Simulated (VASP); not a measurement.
Given:

```
EuO
1.0
    0.00000     2.62140     2.62140
    2.62140     0.00000     2.62140
    2.62140     2.62140     0.00000
Eu O
1 1
Direct
  0.00000   0.00000   0.00000
  0.50000   0.50000   0.50000
```

The numbers are results of PBE GGA, VASP's PBE PAW potentials (set 64) (plane waves; VASP), not measurements. Settings: 520 eV cut-off, KSPACING 0.8 per Å, Gaussian smearing of 0.050 eV, potentials Eu_2 O.

The 4f electrons are frozen in the core of the lanthanide potential, so 4f levels, which can set the real gap, and their magnetism are missing.

**Question.** Give the stress tensor in GPa (positive for a compressed cell).

**Answer.** 
```
-11.91    0.00    0.00
  0.00  -11.91    0.00
  0.00    0.00  -11.91
```
The pressure is its mean diagonal, -11.91 GPa.

The compound is EuO in the rock salt structure. The cell was not relaxed at this level. The run is one of a series of settings (KGAMMA = .FALSE., KSPACING = 0.8, KPOINTS file removed against the base run), some of them coarse on purpose.
